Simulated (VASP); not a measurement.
These are PBEsol GGA, VASP's PBE PAW potentials (set 64) (plane waves; VASP) values and carry that method's errors.

A VASP calculation is set up with these files.

File POSCAR:
```
InBi
1.0
  0.0000000000   3.0563297308   3.0563297308
  3.0563297308   0.0000000000   3.0563297308
  3.0563297308   3.0563297308   0.0000000000
In Bi
1 1
Cartesian
  0.0000000000   0.0000000000   0.0000000000
  1.5281648654   1.5281648654   1.5281648654
```

**INCAR**
```
# general
SYSTEM   =  InBi
PREC     =  Accurate
ENCUT    =  500
LREAL    =  F
LASPH    =  T

# electronic loop
EDIFF    =  1E-6
NELM     =  100
ALGO     =  Normal
LMAXMIX  =  4

# smearing
ISMEAR   =  1
SIGMA    =  0.1

# functional
GGA      =  PS

# ions
IBRION   =  2
NSW      =  40
ISIF     =  3
EDIFFG   =  -0.02
PSTRESS  =  200

# output
LWAVE    =  F
LCHARG   =  F
```

KPOINTS:
```
Automatic mesh
0
Gamma
10 10 10
0 0 0
```

POTCAR, in this order: In_d Bi_d (PBE.64 set). Program: vasp_std.

Unless said otherwise, spin-orbit coupling is left out, though it shifts the bands of the heavy elements here.

Problem. Estimate the energy per atom (σ→0), volume per atom, band gap (on the k-mesh).

Solution. 
```yaml
energy per atom (σ→0): -3.145 eV/atom
band gap (on the k-mesh): none (metal, semimetal or under 0.01 eV)
volume_per_atom: 28.57 Å^3/atom
```

File OSZICAR:
```
...
   2 F= 0.84454877E+00 E0= 0.84452863E+00  d E =0.758185E-04
       N       E                     dE             d eps       ncg     rms          rms(c)
DAV:   1    -0.629105468184E+01    0.13496E-01   -0.39784E-02  1868   0.391E+00    0.225E-01
DAV:   2    -0.628974038829E+01    0.13143E-02   -0.26867E-03  2096   0.112E+00    0.841E-02
DAV:   3    -0.628951586126E+01    0.22453E-03   -0.82302E-04  2224   0.566E-01    0.332E-02
DAV:   4    -0.628951557246E+01    0.28880E-06   -0.32712E-05  1740   0.660E-02    0.176E-02
DAV:   5    -0.628951611188E+01   -0.53942E-06   -0.52851E-06  1716   0.207E-02
   3 F= 0.84445720E+00 E0= 0.84443705E+00  d E =-.157497E-04
```

The structure was generated: InBi was put into the zinc blende type (F-43m), which need not be its known phase. This run relaxes it under an external pressure of 20 GPa. Symmetry was kept, so distortions that lower it aren't found.
